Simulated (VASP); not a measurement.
CsSnI₃ (cubic perovskite): the band gap from VASP (plane waves, PAW) at several levels of theory. Gaps are without spin-orbit coupling. Each level names its cell: its own relaxed one, PBE's, or the starting one. A gap is the smallest over the k-mesh and a band path; hybrids may have named points in place of the path, and GW has the mesh alone.

```json
[
 {"level": "LDA (own cell)", "band gap (eV)": "0 (metallic)"},
 {"level": "PBE (own cell)", "band gap (eV)": "0.38"},
 {"level": "PBEsol (own cell)", "band gap (eV)": "0.14"},
 {"level": "SCAN (own cell)", "band gap (eV)": "0.45"}
]
```

The cell of the LDA (own cell) run:

Space group Pm-3m (No. 221); a = 6.025 Å, b = 6.025 Å, c = 6.025 Å, α = 90.00°, β = 90.00°, γ = 90.00°

| atom | site | symmetry | x | y | z |
|---|---|---|---|---|---|
| Cs | 1a | m-3m | 0.0000 | 0.0000 | 0.0000 |
| Sn | 1b | m-3m | 0.5000 | 0.5000 | 0.5000 |
| I | 3c | 4/mm.m | 0.0000 | 0.5000 | 0.5000 |

Only levels that ran to the end are used. Left out are those held back, those with too coarse a band path, GW runs whose mesh misses a band edge, hybrids' fits of cells that aren't cubic and levels without matching references; a question may draw on a part of the rest.

The compound is CsSnI3 in the cubic perovskite structure, the ideal cubic form; the compound distorts at low or room temperature.
